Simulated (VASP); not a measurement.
Computed with optB88-vdW, VASP's PBE PAW potentials (set 64) (plane waves; VASP).

The input files of a VASP run:

File KPOINTS:
```
kpoints
0
Gamma
 9 9 7
0 0 0
```

File POSCAR:
```
P
1
    1.6997980766    -5.1459351481     0.0000000000
    1.6997980766     5.1459351481    -0.0000000000
    0.0000000000     0.0000000000     3.9827948233
P
4
Direct
  0.1059646684   0.8940353316   0.9347583012
  0.3940353316   0.6059646684   0.4347583012
  0.6059646684   0.3940353316   0.5652416988
  0.8940353316   0.1059646684   0.0652416988
```

INCAR:
```
! general
SYSTEM   = P
PREC     = Accurate
ENCUT    = 520
LREAL    = .FALSE.
LASPH    = .TRUE.

! electronic loop
EDIFF    = 1E-6
NELM     = 100
ALGO     = Normal

! smearing
ISMEAR   = 1
SIGMA    = 0.1

! functional
GGA      = BO
LUSE_VDW = .TRUE.
AGGAC    = 0.0
PARAM1   = 0.1833333333
PARAM2   = 0.22

! ions
IBRION   = 2
NSW      = 60
ISIF     = 3
EDIFFG   = -0.02

! output
LWAVE    = .FALSE.
LCHARG   = .FALSE.
```

POTCAR, in this order: P (PBE.64 set). Program: vasp_std.

Energy and stress use the plane-wave basis of the starting cell.

Question: Estimate the energy per atom (σ→0), volume per atom.

Answer: 
- energy per atom (σ→0): -3.961 eV/atom
- volume per atom: 19.92 Å³/atom

OSZICAR:
```
...
  12 F= -.15844547E+02 E0= -.15844518E+02  d E =-.896407E-03
       N       E                     dE             d eps       ncg     rms          rms(c)
DAV:   1    -0.158451780754E+02   -0.63022E-03   -0.45480E-02  2806   0.117E+00    0.107E-01
DAV:   2    -0.158450905293E+02    0.87546E-04   -0.20398E-03  3676   0.326E-01    0.573E-02
DAV:   3    -0.158449776395E+02    0.11289E-03   -0.24468E-04  3452   0.927E-02    0.202E-02
DAV:   4    -0.158449746848E+02    0.29548E-05   -0.34807E-05  3674   0.408E-02    0.960E-03
DAV:   5    -0.158449749262E+02   -0.24142E-06   -0.40081E-06  3088   0.139E-02
  13 F= -.15844975E+02 E0= -.15844942E+02  d E =-.427438E-03
```

The compound is P in the black structure. This run relaxes it. Symmetry was kept, so distortions that lower it aren't found. The start is the result of an earlier pass.
